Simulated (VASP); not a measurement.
# LiBeH3 (Pm-3m) in VASP: a series of runs

The runs below take LiBeH3 through single point, relaxation of cell and atoms, with LDA.

All numbers are computed with VASP 6.6.1; they aren't measurements. Logs are shortened: lines on timing, memory, paths and dates and some standing lists are left out, and cuts for length are marked.

### 1 Starting point

The structure is cubic, space group Pm-3m (No. 221). Conventional cell: a = 3.121 Å, b = 3.121 Å, c = 3.121 Å, α = 90.00°, β = 90.00°, γ = 90.00°. Around Li (site symmetry m-3m) lie 12 H at 2.21 Å. Around Be (site symmetry m-3m) lie 6 H at 1.56 Å. Around H (site symmetry 4/mmm) lie 2 Be at 1.56 Å.

The cell was built by a generator and needn't be a form met in nature.

### 2 Single point, LDA

INCAR

```
SYSTEM = LiBeH3
  ALGO = Normal
  EDIFF = 1E-6
  ENCUT = 520
  GGA = CA
  ISIF = 2
  ISMEAR = 0
  LASPH = .True.
  LCHARG = .False.
  LREAL = .False.
  LWAVE = .False.
  NBANDS = 12
  NELM = 60
  PREC = Accurate
  SIGMA = 0.02
```

KPOINTS

```
k-points
0
Gamma
  8 8 8
  0 0 0
```

POSCAR

```
LiBeH3
1.0
    3.1212702768      0.0000000000      0.0000000000
    0.0000000000      3.1212702768      0.0000000000
    0.0000000000      0.0000000000      3.1212702768
Li Be H
1 1 3
Direct
    0.0000000000      0.0000000000      0.0000000000
    0.5000000000      0.5000000000      0.5000000000
    0.5000000000      0.5000000000      0.0000000000
    0.5000000000      0.0000000000      0.5000000000
    0.0000000000      0.5000000000      0.5000000000
```

Potentials or basis: VASP PAW LDA potentials, release 64 (Li_sv, Be, H).

Run with:

```
cat potpaw_LDA.64/Li_sv/POTCAR potpaw_LDA.64/Be/POTCAR potpaw_LDA.64/H/POTCAR > POTCAR
mpirun -np 1 vasp_std > vasp.out
```

OUTCAR:

```text
SYSTEM = LiBeH3
   EDIFF = 1E-6
   ENCUT = 520
   GGA = CA
   ISIF = 2
   ISMEAR = 0
   LASPH = .True.
   LREAL = .False.
   NELM = 60
   PREC = Accurate

 ion  position               nearest neighbor table
   1  0.000  0.000  0.000-
   2  0.500  0.500  0.500-   3 1.56   4 1.56   5 1.56   3 1.56   4 1.56   5 1.56
   3  0.500  0.500  0.000-   2 1.56   2 1.56
   4  0.500  0.000  0.500-   2 1.56   2 1.56
   5  0.000  0.500  0.500-   2 1.56   2 1.56

  LATTYP: Found a simple cubic cell.
 ALAT       =     3.1212702768

  Lattice vectors:

 A1 = (   3.1212702768,   0.0000000000,   0.0000000000)
 A2 = (   0.0000000000,   3.1212702768,   0.0000000000)
 A3 = (   0.0000000000,   0.0000000000,   3.1212702768)

Analysis of symmetry for initial positions (statically):
=====================================================================
 Subroutine PRICEL returns:
 Original cell was already a primitive cell.

 Routine SETGRP: Setting up the symmetry group for a
 simple cubic supercell.

 Subroutine GETGRP returns: Found 48 space group operations
 (whereof 48 operations were pure point group operations)
 out of a pool of 48 trial point group operations.

The static configuration has the point symmetry O_h .

Analysis of symmetry for dynamics (positions and initial velocities):
=====================================================================
 Subroutine PRICEL returns:
 Original cell was already a primitive cell.

 Routine SETGRP: Setting up the symmetry group for a
 simple cubic supercell.

 Subroutine GETGRP returns: Found 48 space group operations
 (whereof 48 operations were pure point group operations)
 out of a pool of 48 trial point group operations.

The dynamic configuration has the point symmetry O_h .

 Subroutine INISYM returns: Found 48 space group operations
 (whereof 48 operations are pure point group operations),
 and found     1 'primitive' translations

----------------------------------------------------------------------------------------

                                     Primitive cell

  volume of cell :      30.4084

  direct lattice vectors                    reciprocal lattice vectors
     3.121270277  0.000000000  0.000000000     0.320382380  0.000000000  0.000000000
     0.000000000  3.121270277  0.000000000     0.000000000  0.320382380  0.000000000
     0.000000000  0.000000000  3.121270277     0.000000000  0.000000000  0.320382380

  length of vectors
[... 102 lines left out ...]
   EFERMI =   0.00;   METHOD = LEGACY
   ISMEAR =     0;   SIGMA  =   0.02  broadening in eV -4-tet -1-fermi 0-gaus
   EFERMI_NEDOS =   21; number of points for ismear=-14 and -15
   IALGO  =     38    algorithm
   IMIX   =      4    mixing-type and parameters
     AMIX     =   0.40;   BMIX     =  1.00
     AMIX_MAG =   1.60;   BMIX_MAG =  1.00
  volume/ion in A,a.u.               =       6.08        41.04
  Fermi-wavevector in a.u.,A,eV,Ry     =   1.048995  1.982313 14.971724  1.100391
  Thomas-Fermi vector in A             =   2.183940
   LORBIT       =      0    0 simple, 1 ext, 2 COOP (PROOUT), +10 PAW based schemes
   GGA     = CA    functional components
   LHFCALC =     F    Hartree Fock is set to
   AEXX    =    0.0000 exact exchange contribution
   IVDW    =     0    specifies the selected vdW correction
   LEPSILON=     F    determine dielectric tensor
   LRPA    =     F    only Hartree local field effects (RPA)
 non-spin polarized calculation
 Gauss-broadening in eV      SIGMA  =   0.02
  energy-cutoff  :      520.00
  volume of cell :       30.41
 maximum number of plane-waves:       840
 NGX is ok and might be reduce to    24
   NGX = 11   NGY = 11   NGZ = 11

 number of electron       7.9999992 magnetization

 Free energy of the ion-electron system (eV)
  ---------------------------------------------------
  ext. energy  EPLUGINS =         0.00000000
  ---------------------------------------------------
  free energy    TOTEN  =       -17.51884526 eV

  energy without entropy =      -17.51884526  energy(sigma->0) =      -17.51884526

 E-fermi :   4.0805     XC(G=0):  -9.6166

 val. band max:        3.8563476546   @ k =   0.5000   0.0000   0.0000
 cond. band min:       5.0486589744   @ k =   0.5000   0.5000   0.5000
 fundamental gap:      1.1923113198
 Fermi energy:         4.0805042841

 k-point     1 :       0.0000    0.0000    0.0000
  band No.  band energies     occupation
      1     -42.6580      2.00000
      2      -7.5746      2.00000
      3       3.0247      2.00000
      4       3.0247      2.00000
      5       5.9337      0.00000
      6       5.9337      0.00000
      7       5.9337      0.00000
      8      14.1849      0.00000
      9      17.0561      0.00000
     10      17.0561      0.00000
     11      17.0561      0.00000
     12      20.9987      0.00000
[... 331 lines left out ...]
 k-point    24 :       0.5000    0.3750    0.1250
  band No.  band energies     occupation
      1     -42.6456      2.00000
      2      -3.6860      2.00000
      3      -2.9394      2.00000
      4      -0.8608      2.00000
      5       6.2676      0.00000
      6       7.7531      0.00000
      7      10.2783      0.00000
      8      11.0445      0.00000
      9      13.9537      0.00000
     10      14.4957      0.00000
     11      19.2146      0.00000
     12      19.3276      0.00000

 [... further k-points ...]

------------------------ aborting loop because EDIFF is reached ----------------------------------------

  FORCE on cell =-STRESS in cart. coord.  units (eV):
  Direction    XX          YY          ZZ          XY          YZ          ZX
  --------------------------------------------------------------------------------------
  -------------------------------------------------------------------------------------
  Total       -0.0236033     -0.0236033     -0.0236033     -0.0000000      0.0000000     -0.0000000
  in kB       -1.2436263     -1.2436263     -1.2436263     -0.0000000      0.0000000     -0.0000000
  external PRESSURE =      -1.2436263 kB  Pullay stress =       0.0000000 kB

 VOLUME and BASIS-vectors are now :
 -----------------------------------------------------------------------------
  energy-cutoff  :      520.00
  volume of cell :       30.41
      direct lattice vectors                 reciprocal lattice vectors
     3.121270277  0.000000000  0.000000000     0.320382380  0.000000000  0.000000000
     0.000000000  3.121270277  0.000000000     0.000000000  0.320382380  0.000000000
     0.000000000  0.000000000  3.121270277     0.000000000  0.000000000  0.320382380

 POSITION                                       TOTAL-FORCE (eV/Angst)
 -----------------------------------------------------------------------------------
      0.00000      0.00000      0.00000         0.000000      0.000000      0.000000
      1.56064      1.56064      1.56064         0.000000      0.000000      0.000000
      1.56064      1.56064      0.00000         0.000000      0.000000      0.000000
      1.56064      0.00000      1.56064         0.000000      0.000000      0.000000
      0.00000      1.56064      1.56064         0.000000      0.000000      0.000000
 -----------------------------------------------------------------------------------
    total drift:                                0.000000     -0.000000     -0.000000

  FREE ENERGIE OF THE ION-ELECTRON SYSTEM (eV)
  ---------------------------------------------------
  free  energy   TOTEN  =       -17.5188452583 eV

  energy  without entropy=      -17.5188452583  energy(sigma->0) =      -17.51884526
```

OSZICAR:

```text
N       E                     dE             d eps       ncg     rms          rms(c)
DAV:   1    -0.527084507359E+00   -0.52708E+00   -0.29990E+03   840   0.597E+02
DAV:   2    -0.176399906835E+02   -0.17113E+02   -0.16393E+02  1096   0.103E+02
DAV:   3    -0.182820255081E+02   -0.64203E+00   -0.64037E+00  1140   0.162E+01
DAV:   4    -0.182910891905E+02   -0.90637E-02   -0.90624E-02  1008   0.186E+00
DAV:   5    -0.182912812100E+02   -0.19202E-03   -0.19202E-03  1128   0.231E-01    0.486E+00
DAV:   6    -0.177547157879E+02    0.53657E+00   -0.24638E-01  1076   0.208E+00    0.261E+00
DAV:   7    -0.175179174559E+02    0.23680E+00   -0.45168E-01  1148   0.296E+00    0.317E-01
DAV:   8    -0.175193017034E+02   -0.13842E-02   -0.14628E-02   948   0.811E-01    0.123E-01
DAV:   9    -0.175188430576E+02    0.45865E-03   -0.74374E-04  1176   0.121E-01    0.129E-02
DAV:  10    -0.175188451836E+02   -0.21261E-05   -0.52756E-05  1000   0.475E-02    0.802E-03
DAV:  11    -0.175188452583E+02   -0.74693E-07   -0.34600E-07   844   0.419E-03
   1 F= -.17518845E+02 E0= -.17518845E+02  d E =-.184584E-58
```

stdout:

```text
POSCAR found type information on POSCAR LiBeH
 POSCAR found :  3 types and       5 ions
 scaLAPACK will be used
 LDA part: xc-table for (Slater(with rela. corr.)+CA(PZ))
 , standard interpolation
 POSCAR, INCAR and KPOINTS ok, starting setup
 FFT: planning ... GRIDC
 FFT: planning ... GRID_SOFT
 FFT: planning ... GRID
 WAVECAR not read
 entering main loop
```

Wall time 7.9 s (1 thread of AMD EPYC 9R14 (Zen 4), shared host); peak memory 0.1 GiB.

Results:

| Item | Value |
| --- | --- |
| Free energy | -17.5188 eV |
| Band gap on the k mesh | 1.19 eV, indirect (least direct gap 2.91 eV) |

Levels at points of the mesh, in eV from the valence-band top:
| k point | band 1 | band 2 | band 3 | band 4 | band 5 | band 6 | band 7 | band 8 | band 9 |
| --- | --- | --- | --- | --- | --- | --- | --- | --- | --- |
| (0.00, 0.00, 0.00) | -46.51 | -11.43 | -0.83 | -0.83 | 2.08 | 2.08 | 2.08 | 10.33 | 13.20 |
| (0.50, 0.00, 0.00) | -46.51 | -9.31 | -7.58 | 0.00 | 4.15 | 4.15 | 7.98 | 7.98 | 8.47 |
| (0.50, 0.50, 0.00) | -46.50 | -6.81 | -6.81 | -5.95 | 1.94 | 5.54 | 8.14 | 8.14 | 8.90 |
| (0.50, 0.50, 0.50) | -46.50 | -5.44 | -5.44 | -5.44 | 1.19 | 1.58 | 1.58 | 1.58 | 9.75 |

Caveat: the cutoff is under 1.25 times the usual one of these potentials, so pressure, stress and relaxed cells hold a basis-set (Pulay) error.

### 3 Relaxation of cell and atoms, LDA

This run uses another cell than the first one, of 6.12 Å³/atom, 1.006 times its volume.

INCAR

```
  ALGO = Normal
  EDIFF = 1E-6
  EDIFFG = -0.003
  ENCUT = 600
  IBRION = 2
  ISIF = 3
  ISMEAR = 0
  LASPH = True
  LCHARG = False
  LREAL = False
  LWAVE = False
  NELM = 100
  NSW = 100
  PREC = Accurate
  SIGMA = 0.02
```

KPOINTS

```
k-points
0
Gamma
  8 8 8
```

Changes to POSCAR since step 2:

```diff
@@ -2,5 +2,5 @@
 1.0
-    3.1212702768      0.0000000000      0.0000000000
-    0.0000000000      3.1212702768      0.0000000000
-    0.0000000000      0.0000000000      3.1212702768
+    3.1277665395      0.0000000000      0.0000000000
+    0.0000000000      3.1277665395      0.0000000000
+    0.0000000000      0.0000000000      3.1277665395
 Li Be H
```

Potentials or basis: VASP PAW LDA potentials, release 64 (Li_sv, Be, H).

Run with:

```
cat potpaw_LDA.64/Li_sv/POTCAR potpaw_LDA.64/Be/POTCAR potpaw_LDA.64/H/POTCAR > POTCAR
mpirun -np 1 vasp_std > vasp.out
```

It took 14 s on 1 thread of AMD EPYC 9R14 (Zen 4), shared host; peak memory 0.11 GiB.

It converged, with:

```
Free energy                            : -17.5199 eV
Relaxed volume                         : 6.08 Å³/atom
Relaxed cell                           : a = 3.121 Å, b = 3.121 Å, c = 3.121 Å, α = 90.00°, β = 90.00°, γ = 90.00°
Space group after relaxing (to 0.05 Å) : Pm-3m (No. 221)
Energy gained by relaxing              : 0.1 meV/atom
Ionic steps                            : 3
Pressure after relaxing                : 0.0 GPa
Band gap on the k mesh                 : 1.20 eV, indirect (least direct gap 2.91 eV)
```

The path:
```csv
step,energy change (eV),largest force (eV/Å),pressure (GPa),volume (Å³)
1,0.0000,0.0000,-0.46,30.60
2,-0.0002,0.0000,-0.29,30.52
3,-0.0003,0.0000,0.00,30.39
```

Final structure:
```xyz
5
Lattice="3.1206 0.0000 0.0000 0.0000 3.1206 0.0000 0.0000 0.0000 3.1206" Properties=species:S:1:pos:R:3 pbc="T T T"
Li    0.0000    0.0000    0.0000
Be    1.5603    1.5603    1.5603
H     1.5603    1.5603    0.0000
H     1.5603    0.0000    1.5603
H     0.0000    1.5603    1.5603
```

Levels at points of the mesh, in eV from the valence-band top:
```tsv
k point	band 2	band 3	band 4	band 5	band 6	band 7
(0.00, 0.00, 0.00)	-11.44	-0.83	-0.83	2.08	2.08	2.08
(0.50, 0.00, 0.00)	-9.31	-7.59	0.00	4.16	4.16	7.98
(0.50, 0.50, 0.00)	-6.81	-6.81	-5.95	1.94	5.54	8.15
(0.50, 0.50, 0.50)	-5.44	-5.44	-5.44	1.20	1.58	1.58
```

Caveat: the cutoff is under 1.25 times the usual one of these potentials, so pressure, stress and relaxed cells hold a basis-set (Pulay) error. Expect the measured gap to be larger: semilocal functionals such as LDA lack the derivative discontinuity.
